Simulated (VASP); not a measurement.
Output of a VASP run:

### POSCAR
```
RuSi
1
    4.6121100000     0.0000000000     0.0000000000
    0.0000000000     4.6121100000     0.0000000000
    0.0000000000     0.0000000000     4.6121100000
Si Ru
4 4
Direct
  0.1620000000   0.3380000000   0.6620000000
  0.6620000000   0.1620000000   0.3380000000
  0.8380000000   0.8380000000   0.8380000000
  0.3380000000   0.6620000000   0.1620000000
  0.8720000000   0.6280000000   0.3720000000
  0.3720000000   0.8720000000   0.6280000000
  0.1280000000   0.1280000000   0.1280000000
  0.6280000000   0.3720000000   0.8720000000
```

Q: Reconstruct the remaining input files.

A: One answer among several that fit: the input of the run itself, PBE GGA, plane waves, VASP's PBE PAW potentials (set 64).

KPOINTS:
```
Automatic mesh
0
Gamma
2 2 2
0 0 0
```

INCAR:
```
SYSTEM = RuSi
LASPH = T   ! aspherical one-centre terms
GGA = PE   ! PBE
LCHARG = F
ALGO = Normal
LMAXMIX = 4
ISMEAR = 0
LEPSILON = T
ENCUT = 300
EDIFF = 1E-8   ! SCF stop (eV)
LWAVE = F
LREAL = F
NELM = 100
SIGMA = 0.01   ! width (eV)
ISIF = 2
PREC = Accurate
```

POTCAR, in this order: Si Ru_pv (PBE.64 set). Program: vasp_std.

The structure is a typed RuSi crystal. The cell was not relaxed at this level. The k-mesh is coarse (spacing up to 0.68 per Å, 2π included), so the numbers may not be converged in it. The run is one of a series of settings (EDIFF = 1E-8, LEPSILON = .TRUE., SIGMA = 0.01, KPOINTS 2×2×2 Γ-centred mesh against the base run), some of them coarse on purpose.
